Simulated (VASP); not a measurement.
Level of theory: PBE GGA, VASP's PBE PAW potentials (set 64) (plane waves; VASP 6.6.1).

A VASP calculation is set up with these files.

INCAR:
```
! general
SYSTEM  = Ta16CO
PREC    = Normal
ENCUT   = 400
LREAL   = .False.
LASPH   = .True.   ! aspherical one-centre terms

! electronic loop
EDIFF   = 1E-6   ! SCF stop (eV)
NELM    = 100   ! most electronic steps
NELMIN  = 4
ALGO    = Normal   ! blocked Davidson
LMAXMIX = 6

! smearing
ISMEAR  = 1   ! Methfessel-Paxton
SIGMA   = 0.1   ! width (eV)

! functional
GGA     = PE   ! PBE

! output
LWAVE   = .False.
LCHARG  = .False.
LORBIT  = 11
LVHAR   = .True.

! other
LDIPOL  = .True.
IDIPOL  = 3
DIPOL   = 0.5 0.5 0.5
```

KPOINTS:
```
Regular mesh
0
gamma
 5 6 1
```

POSCAR:
```
Ta16CO
21.0562420
  0.3142803775   0.0000000000   0.0000000000
  0.1571401887   0.2222297977   0.0000000000
  0.0000000000   0.0000000000   1.0000000189
Ta C O
16 1 1
Cartesian
  0.3142803775   0.1108193152   0.3370114246
  0.1571401887   0.1114104825   0.3370114246
  0.2353045831   0.0000000000   0.3368277886
  0.0789757944   0.0000000000   0.3368277886
  0.0000000000   0.0000000000   0.4443413037
  0.1571401887   0.0000000000   0.4433581492
  0.0785700944   0.1111148989   0.4438748088
  0.2357102831   0.1111148989   0.4438748088
  0.3142803775   0.1110177878   0.5561201509
  0.1571401887   0.1112120099   0.5561201509
  0.2348004523   0.0000000000   0.5567112815
  0.0794799251   0.0000000000   0.5567112815
  0.0000000000   0.0000000000   0.6729275333
  0.1571401887   0.0000000000   0.6627818988
  0.0785700944   0.1111148989   0.6637229183
  0.2357102831   0.1111148989   0.6637229183
  0.0000000000   0.0000000000   0.7778401958
  0.0000000000   0.0000000000   0.8330773557
```

POTCAR, in this order: Ta C O (PBE.64 set). Program: vasp_std. Read from the step before: WAVECAR.

The resulting files:

**OUTCAR**
```
 ion  position               nearest neighbor table
   1  0.751  0.499  0.337-   7 2.79   8 2.79   3 2.87   4 2.87   3 2.87   4 2.87   6 3.24   5 3.25
                             2 3.31   2 3.31
   2  0.249  0.501  0.337-   7 2.79   8 2.79   4 2.87   3 2.87   4 2.87   3 2.87   6 3.24   5 3.25
                             1 3.31   1 3.31
   3  0.749  0.000  0.337-   6 2.78   5 2.81   1 2.87   2 2.87   1 2.87   2 2.87   8 3.25   7 3.25
                             4 3.29   4 3.33
   4  0.251  0.000  0.337-   6 2.78   5 2.81   2 2.87   1 2.87   2 2.87   1 2.87   8 3.25   7 3.25
                             3 3.29   3 3.33
   5  0.000  0.000  0.444-   3 2.81   4 2.81   7 2.87   7 2.87   8 2.87   8 2.87  12 2.90  11 2.90
                             1 3.25   2 3.25   6 3.31   6 3.31   9 3.32  10 3.32
   6  0.500  0.000  0.443-   3 2.78   4 2.78   8 2.87   8 2.87   7 2.87   7 2.87  12 2.89  11 2.89
                             1 3.24   2 3.24   5 3.31   5 3.31  10 3.33   9 3.33
   7  0.000  0.500  0.444-   1 2.79   2 2.79   5 2.87   5 2.87   6 2.87   6 2.87  10 2.88   9 2.88
                             4 3.25   3 3.25   8 3.31   8 3.31  11 3.33  12 3.33
   8  0.500  0.500  0.444-   1 2.79   2 2.79   5 2.87   5 2.87   6 2.87   6 2.87  10 2.88   9 2.88
                             3 3.25   4 3.25   7 3.31   7 3.31  12 3.33  11 3.33
   9  0.750  0.500  0.556-  16 2.81  15 2.81  11 2.86  12 2.86  11 2.87  12 2.87   8 2.88   7 2.88
                            14 3.24  10 3.31  10 3.31   5 3.32   6 3.33  13 3.39
  10  0.250  0.500  0.556-  16 2.81  15 2.81  12 2.86  11 2.86  12 2.87  11 2.87   8 2.88   7 2.88
                            14 3.24   9 3.31   9 3.31   5 3.32   6 3.33  13 3.39
  11  0.747  0.000  0.557-  14 2.77   9 2.86  10 2.86   9 2.87  10 2.87   6 2.89   5 2.90  13 2.96
                            16 3.25  15 3.25  12 3.27   8 3.33   7 3.33  12 3.35
  12  0.253  0.000  0.557-  14 2.77  10 2.86   9 2.86  10 2.87   9 2.87   6 2.89   5 2.90  13 2.96
                            16 3.25  15 3.25  11 3.27   8 3.33   7 3.33  11 3.35
...
```

**OSZICAR**
```
       N       E                     dE             d eps       ncg     rms          rms(c)
DAV:   1    -0.196956016804E+03   -0.19696E+03   -0.37222E-01  3210   0.163E+00    0.151E+00
DAV:   2    -0.213940546055E+03   -0.16985E+02   -0.47011E+01  3263   0.218E+01    0.152E+01
DAV:   3    -0.196509999322E+03    0.17431E+02   -0.47079E+01  3273   0.167E+01    0.124E+00
DAV:   4    -0.196828303741E+03   -0.31830E+00   -0.34476E+00  2872   0.380E+00    0.457E-01
DAV:   5    -0.196832835985E+03   -0.45322E-02   -0.18871E-01  2680   0.108E+00    0.174E-01
DAV:   6    -0.196834587329E+03   -0.17513E-02   -0.19506E-02  2912   0.346E-01    0.123E-01
DAV:   7    -0.196834728359E+03   -0.14103E-03   -0.20361E-03  2968   0.972E-02    0.976E-02
DAV:   8    -0.196834632621E+03    0.95738E-04   -0.49655E-04  2664   0.530E-02    0.589E-02
DAV:   9    -0.196834607354E+03    0.25267E-04   -0.19274E-04  2640   0.328E-02    0.425E-02
DAV:  10    -0.196834607994E+03   -0.64037E-06   -0.25460E-05  2696   0.138E-02    0.382E-02
DAV:  11    -0.196834600374E+03    0.76200E-05   -0.13259E-05  2496   0.890E-03    0.297E-02
DAV:  12    -0.196834590951E+03    0.94233E-05   -0.15277E-05  2488   0.100E-02    0.183E-02
DAV:  13    -0.196834587869E+03    0.30826E-05   -0.35711E-06  1536   0.597E-03    0.127E-02
DAV:  14    -0.196834586491E+03    0.13777E-05   -0.15555E-06  1280   0.399E-03    0.105E-02
DAV:  15    -0.196834585081E+03    0.14095E-05   -0.44132E-06  1920   0.476E-03    0.624E-03
DAV:  16    -0.196834584413E+03    0.66874E-06   -0.93466E-07  1240   0.311E-03
   1 F= -.19683458E+03 E0= -.19683363E+03  d E =-.286574E-02
```

**OUTCAR**
```
------------------------ aborting loop because EDIFF is reached ----------------------------------------
  FORCE on cell =-STRESS in cart. coord.  units (eV):
  Direction    XX          YY          ZZ          XY          YZ          ZX
  --------------------------------------------------------------------------------------
  Total      -11.8778326    -13.6431887     -8.9414185      0.0000000      0.0000000      0.0000000
  in kB      -29.1867426    -33.5246547    -21.9712542      0.0000000      0.0000000      0.0000000
  external PRESSURE =     -28.2275505 kB  Pullay stress =       0.0000000 kB
  volume of cell :      652.02
      direct lattice vectors                 reciprocal lattice vectors
     6.617563684  0.000000000  0.000000000     0.151113015 -0.106853032  0.000000000
     3.308781842  4.679324400  0.000000000     0.000000000  0.213706064  0.000000000
     0.000000000  0.000000000 21.056242398     0.000000000  0.000000000  0.047491854
 POSITION                                       TOTAL-FORCE (eV/Angst)
 -----------------------------------------------------------------------------------
      6.61756      2.33344      7.09619         0.000000     -0.019612      0.204030
      3.30878      2.34589      7.09619        -0.000000      0.019612      0.204030
      4.95463      0.00000      7.09233        -0.017063      0.000000      0.218387
      1.66293      0.00000      7.09233         0.017063      0.000000      0.218387
      0.00000      0.00000      9.35616         0.000000      0.000000     -0.045415
      3.30878      0.00000      9.33546         0.000000      0.000000      0.005644
      1.65439      2.33966      9.34634         0.000000      0.000000     -0.022481
      4.96317      2.33966      9.34634         0.000000      0.000000     -0.022481
      6.61756      2.33762     11.70980         0.000000     -0.097999      0.127010
      3.30878      2.34171     11.70980        -0.000000      0.097999      0.127010
      4.94402      0.00000     11.72225         0.016007      0.000000      0.004682
      1.67355      0.00000     11.72225        -0.016007      0.000000      0.004682
      0.00000      0.00000     14.16932         0.000000      0.000000      0.289940
      3.30878      0.00000     13.95570         0.000000      0.000000     -0.115702
      1.65439      2.33966     13.97551         0.000000      0.000000     -0.167588
      4.96317      2.33966     13.97551         0.000000      0.000000     -0.167588
      0.00000      0.00000     16.37839         0.000000      0.000000     -0.801660
      0.00000      0.00000     17.54148         0.000000      0.000000     -0.060886
 -----------------------------------------------------------------------------------
    total drift:                               -0.000111     -0.000162      0.005697
  FREE ENERGIE OF THE ION-ELECTRON SYSTEM (eV)
  ---------------------------------------------------
  free  energy   TOTEN  =      -196.8345844126 eV

  energy  without entropy=     -196.8317186776  energy(sigma->0) =     -196.83362917

 total charge

# of ion       s       p       d       tot
------------------------------------------
    1        0.720   0.511   3.269   4.500
    2        0.720   0.511   3.269   4.500
    3        0.720   0.509   3.269   4.498
    4        0.720   0.509   3.269   4.498
    5        0.712   0.746   3.306   4.764
    6        0.716   0.736   3.345   4.798
    7        0.713   0.740   3.340   4.793
    8        0.713   0.740   3.340   4.793
    9        0.709   0.728   3.342   4.778
   10        0.709   0.728   3.342   4.778
   11        0.706   0.726   3.301   4.733
   12        0.706   0.726   3.301   4.733
   13        0.670   0.629   3.294   4.593
   14        0.724   0.515   3.284   4.523
   15        0.726   0.535   3.215   4.476
   16        0.726   0.535   3.215   4.476
   17        0.973   1.519   0.000   2.493
   18        1.642   3.535   0.000   5.177
--------------------------------------------------
tot         14.026  15.177  52.699  81.902
```
(Selected blocks of OUTCAR.)

The run did not end as a converged relaxation.  At this cut-off the stress carries a Pulay error, which pulls relaxed volumes low.

The cell is a thin slab with vacuum, built from Ta (bcc): (110) face, CO adsorbed.
